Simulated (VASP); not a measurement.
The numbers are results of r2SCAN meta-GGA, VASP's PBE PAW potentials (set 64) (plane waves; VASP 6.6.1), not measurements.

VASP input:

File POSCAR:
```
W2C
1
    3.0519975222    -0.0000000000     0.0000000000
   -1.5259987611     2.6431071008     0.0000000000
    0.0000000000     0.0000000000     4.6593366981
W C
2 1
Direct
  0.3333330000   0.6666670000   0.7446305994
  0.6666670000   0.3333330000   0.2553694006
  0.0000000000   0.0000000000   0.0000000000
```

**KPOINTS**
```
Automatic mesh
0
G
 13 13 8
```

File KPOINTS_OPT:
```
k-points along high-symmetry lines
6
Line-mode
Reciprocal
  0.000000   0.000000   0.000000 ! GAMMA
  0.500000   0.000000   0.000000 ! M

  0.500000   0.000000   0.000000 ! M
  0.333333   0.333333   0.000000 ! K

  0.333333   0.333333   0.000000 ! K
  0.000000   0.000000   0.000000 ! GAMMA

  0.000000   0.000000   0.000000 ! GAMMA
  0.000000   0.000000   0.500000 ! A

  0.000000   0.000000   0.500000 ! A
  0.500000   0.000000   0.500000 ! L

  0.500000   0.000000   0.500000 ! L
  0.333333   0.333333   0.500000 ! H

  0.333333   0.333333   0.500000 ! H
  0.000000   0.000000   0.500000 ! A

  0.500000   0.000000   0.500000 ! L
  0.500000   0.000000   0.000000 ! M

  0.333333   0.333333   0.500000 ! H
  0.333333   0.333333   0.000000 ! K
```

**INCAR**
```
SYSTEM = W2C
PREC = Accurate
ENCUT = 520
EDIFF = 1E-7
NELM = 100
ALGO = Normal
LREAL = .FALSE.
LASPH = .TRUE.
ISMEAR = -5
METAGGA = R2SCAN
LMIXTAU = .TRUE.
LMAXMIX = 6
LWAVE = .FALSE.
LCHARG = .FALSE.
LORBIT = 11
NEDOS = 601
ISIF = 2
```

POTCAR, in this order: W_sv C (PBE.64 set). Program: vasp_std.

The resulting files:

OUTCAR:
```
 ion  position               nearest neighbor table
   1  0.333  0.667  0.745-   3 2.13   3 2.13   3 2.13   2 2.88   2 2.88   2 2.88   2 2.96   2 2.96
                             2 2.96
   2  0.667  0.333  0.255-   3 2.13   3 2.13   3 2.13   1 2.88   1 2.88   1 2.88   1 2.96   1 2.96
                             1 2.96
   3  0.000  0.000  0.000-   1 2.13   2 2.13   1 2.13   2 2.13   2 2.13   1 2.13
  LATTYP: Found a hexagonal cell.
 ALAT       =     3.0519975222
 C/A-ratio  =     1.5266515337
 Subroutine PRICEL returns:
 Original cell was already a primitive cell.
 Subroutine GETGRP returns: Found 12 space group operations
The static configuration has the point symmetry D_3d.
The dynamic configuration has the point symmetry D_3d.
 Subroutine INISYM returns: Found 12 space group operations
 Subroutine IBZKPT returns following result:
 Found    147 irreducible k-points:

 Following reciprocal coordinates:
            Coordinates               Weight
  0.000000  0.000000  0.000000      1.000000
  0.076923  0.000000  0.000000      6.000000
  0.153846  0.000000  0.000000      6.000000
  0.230769  0.000000  0.000000      6.000000
  0.307692  0.000000  0.000000      6.000000
...
```

**OSZICAR**
```
       N       E                     dE             d eps       ncg     rms          rms(c)
DAV:   1     0.258921157521E+03    0.25892E+03   -0.20153E+04  5888   0.192E+03
DAV:   2    -0.107084712030E+03   -0.36601E+03   -0.35454E+03  6240   0.541E+02
DAV:   3    -0.123668972868E+03   -0.16584E+02   -0.15869E+02  7324   0.105E+02
DAV:   4    -0.124066817584E+03   -0.39784E+00   -0.39208E+00  7084   0.148E+01
DAV:   5    -0.124075564921E+03   -0.87473E-02   -0.87731E-02  7148   0.195E+00    0.408E+01
DAV:   6    -0.113186995906E+03    0.10889E+02   -0.19896E+01  7636   0.384E+01    0.106E+01
DAV:   7    -0.111344810524E+03    0.18422E+01   -0.18031E+00  6608   0.103E+01    0.362E+00
DAV:   8    -0.112314762682E+03   -0.96995E+00   -0.93747E-01  6264   0.699E+00    0.208E+00
DAV:   9    -0.112407417630E+03   -0.92655E-01   -0.69741E-02  6584   0.230E+00    0.597E-01
DAV:  10    -0.112401448712E+03    0.59689E-02   -0.30923E-02  6592   0.135E+00    0.385E-01
DAV:  11    -0.112408448964E+03   -0.70003E-02   -0.30826E-02  6480   0.119E+00    0.203E-01
DAV:  12    -0.112412811061E+03   -0.43621E-02   -0.28961E-03  6284   0.427E-01    0.916E-02
DAV:  13    -0.112414068660E+03   -0.12576E-02   -0.11515E-03  6628   0.227E-01    0.311E-02
DAV:  14    -0.112414321906E+03   -0.25325E-03   -0.10578E-04  6496   0.893E-02    0.191E-02
DAV:  15    -0.112414396650E+03   -0.74744E-04   -0.20522E-05  6464   0.325E-02    0.120E-02
DAV:  16    -0.112414416326E+03   -0.19676E-04   -0.25022E-05  6040   0.393E-02    0.336E-03
DAV:  17    -0.112414429968E+03   -0.13641E-04   -0.44049E-06  6112   0.207E-02    0.143E-03
DAV:  18    -0.112414426563E+03    0.34049E-05   -0.44110E-07  5424   0.697E-03    0.560E-04
DAV:  19    -0.112414427423E+03   -0.86066E-06   -0.21396E-07  4408   0.326E-03    0.730E-04
DAV:  20    -0.112414427423E+03    0.53024E-09   -0.57627E-08  3044   0.209E-03
   1 F= -.11241443E+03 E0= -.11241443E+03  d E =0.000000E+00
       N       E                     dE             ncg
```

File OUTCAR:
```
------------------------ aborting loop because EDIFF is reached ----------------------------------------
  FORCE on cell =-STRESS in cart. coord.  units (eV):
  Direction    XX          YY          ZZ          XY          YZ          ZX
  --------------------------------------------------------------------------------------
  Total        0.0401206      0.0401206     -0.1575310      0.0000000     -0.0000000      0.0000000
  in kB        1.7102321      1.7102318     -6.7151155      0.0000000     -0.0000000      0.0000000
  external PRESSURE =      -1.0982172 kB  Pullay stress =       0.0000000 kB
  volume of cell :       37.59
      direct lattice vectors                 reciprocal lattice vectors
     3.051997522  0.000000000  0.000000000     0.327654263  0.189171298  0.000000000
    -1.525998761  2.643107101  0.000000000     0.000000000  0.378342595  0.000000000
     0.000000000  0.000000000  4.659336698     0.000000000  0.000000000  0.214622824
 POSITION                                       TOTAL-FORCE (eV/Angst)
 -----------------------------------------------------------------------------------
     -0.00000      1.76207      3.46948         0.000000     -0.000000      0.186056
      1.52600      0.88103      1.18985        -0.000000      0.000000     -0.186056
      0.00000      0.00000      0.00000        -0.000000      0.000000      0.000000
 -----------------------------------------------------------------------------------
    total drift:                               -0.000000      0.000000      0.000000
  FREE ENERGIE OF THE ION-ELECTRON SYSTEM (eV)
  ---------------------------------------------------
  free  energy   TOTEN  =      -112.4144274229 eV

  energy  without entropy=     -112.4144274229  energy(sigma->0) =     -112.41442742

 total charge

# of ion       s       p       d       tot
------------------------------------------
    1        2.333   6.359   3.385  12.077
    2        2.333   6.359   3.385  12.077
    3        0.893   1.593   0.000   2.485
--------------------------------------------------
tot          5.559  14.311   6.770  26.640
```
(Selected blocks of OUTCAR.)

For a metal the tetrahedron method with Blöchl corrections gives inexact stress and forces.

The structure comes from a computed database's W2C entry (P-3m1); how it stands against other phases isn't given here. It was relaxed first.
